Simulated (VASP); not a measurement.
Calculation: LDA (Ceperley-Alder, Perdew-Zunger), VASP's LDA PAW potentials (set 64) (plane waves; VASP).

VASP ran on this input.

POSCAR:
```
LaB6
1.0
  4.0995723776   0.0000000000   0.0000000000
  0.0000000000   4.0995723776   0.0000000000
  0.0000000000   0.0000000000   4.0995723776
La B
1 6
Cart
  0.0000000000   0.0000000000   0.0000000000
  3.2806949303   2.0497861888   2.0497861888
  2.0497861888   0.8188774473   2.0497861888
  2.0497861888   3.2806949303   2.0497861888
  0.8188774473   2.0497861888   2.0497861888
  2.0497861888   2.0497861888   3.2806949303
  2.0497861888   2.0497861888   0.8188774473
```

KPOINTS:
```
k-points along high-symmetry lines
15
Line-mode
Reciprocal
  0.000000   0.000000   0.000000 ! GAMMA
  0.000000   0.500000   0.000000 ! X

  0.000000   0.500000   0.000000 ! X
  0.500000   0.500000   0.000000 ! M

  0.500000   0.500000   0.000000 ! M
  0.000000   0.000000   0.000000 ! GAMMA

  0.000000   0.000000   0.000000 ! GAMMA
  0.500000   0.500000   0.500000 ! R

  0.500000   0.500000   0.500000 ! R
  0.000000   0.500000   0.000000 ! X

  0.500000   0.500000   0.500000 ! R
  0.500000   0.500000   0.000000 ! M
```

**INCAR**
```
SYSTEM = LaB6
PREC = Accurate; ENCUT = 520; LREAL = F
LASPH = T; ICHARG = 11
EDIFF = 1E-7; NELM = 100; ALGO = Normal
LMAXMIX = 6
ISMEAR = 0; SIGMA = 0.05
LWAVE = F; LCHARG = F; LORBIT = 11
```

POTCAR, in this order: La B (LDA.64 set). Program: vasp_std. Read from the step before: CHGCAR.

The run wrote:

**OSZICAR**
```
       N       E                     dE             d eps       ncg     rms          rms(c)
DAV:   1     0.199983042553E+03    0.19998E+03   -0.11467E+04  3272   0.213E+03
DAV:   2    -0.288287259958E+01   -0.20287E+03   -0.19329E+03  4176   0.315E+02
DAV:   3    -0.503793837180E+02   -0.47497E+02   -0.44794E+02  5212   0.149E+02
DAV:   4    -0.532189794394E+02   -0.28396E+01   -0.27786E+01  5310   0.406E+01
DAV:   5    -0.533954489086E+02   -0.17647E+00   -0.17431E+00  4964   0.860E+00
DAV:   6    -0.534029218834E+02   -0.74730E-02   -0.73607E-02  5764   0.161E+00
DAV:   7    -0.534032787525E+02   -0.35687E-03   -0.34515E-03  4960   0.323E-01
DAV:   8    -0.534033060323E+02   -0.27280E-04   -0.27233E-04  5790   0.958E-02
DAV:   9    -0.534033081483E+02   -0.21161E-05   -0.21147E-05  4952   0.195E-02
DAV:  10    -0.534033083479E+02   -0.19957E-06   -0.19954E-06  5492   0.643E-03
DAV:  11    -0.534033083758E+02   -0.27942E-07   -0.28076E-07  3656   0.136E-03
   1 F= -.53403308E+02 E0= -.53401567E+02  d E =-.348368E-02
```

File OUTCAR:
```
 val. band max:        9.0218956459   @ k =   0.0714   0.0714   0.0000

 cond. band min:       9.0566331947   @ k =   0.0357   0.0357   0.0000



 k-point     1 :       0.0000    0.0000    0.0000
  band No.  band energies     occupation
      1     -23.8559      2.00000
      2      -7.6660      2.00000
      3      -7.6660      2.00000
      4      -7.6660      2.00000
      5      -6.7166      2.00000
      6       0.8569      2.00000
      7       1.3934      2.00000
      8       1.3934      2.00000
      9       1.3934      2.00000
     10       1.9941      2.00000
     11       1.9941      2.00000
     12       7.0098      2.00000
     13       7.0098      2.00000
     14       7.0098      2.00000
     15       9.0852      0.19229
     16       9.0852      0.19229
     17       9.0852      0.19228
     18      10.5094      0.00000

 k-point     2 :       0.0000    0.0357    0.0000
  band No.  band energies     occupation
      1     -23.8555      2.00000
      2      -7.6880      2.00000
      3      -7.6648      2.00000
      4      -7.6648      2.00000
      5      -6.6947      2.00000
      6       0.7637      2.00000
      7       1.3921      2.00000
      8       1.3921      2.00000
      9       1.3921      2.00000
     10       1.9998      2.00000
     11       2.1086      2.00000
     12       6.9643      2.00000
     13       6.9643      2.00000
     14       7.0141      2.00000
     15       9.0071      1.63485
     16       9.1370      0.00565
     17       9.1370      0.00565
     18      10.5290      0.00000

 k-point     3 :       0.0000    0.0714    0.0000
  band No.  band energies     occupation
      1     -23.8544      2.00000
      2      -7.7480      2.00000
      3      -7.6611      2.00000
      4      -7.6611      2.00000
      5      -6.6348      2.00000
      6       0.5424      2.00000
      7       1.3881      2.00000
      8       1.3881      2.00000
      9       1.4089      2.00000
     10       2.0165      2.00000
...
```

The density is held fixed in this step, so its total energy and stress have no physical meaning. The occupations come from a Fermi level set by the k-points of the path alone, not by a full mesh. The "val. band max" and "cond. band min" lines only bracket that level and don't show a gap.

The compound is LaB6 in the cab6 structure. It was relaxed first. The electron count is odd and the run is not spin-polarised, which forces a metal.
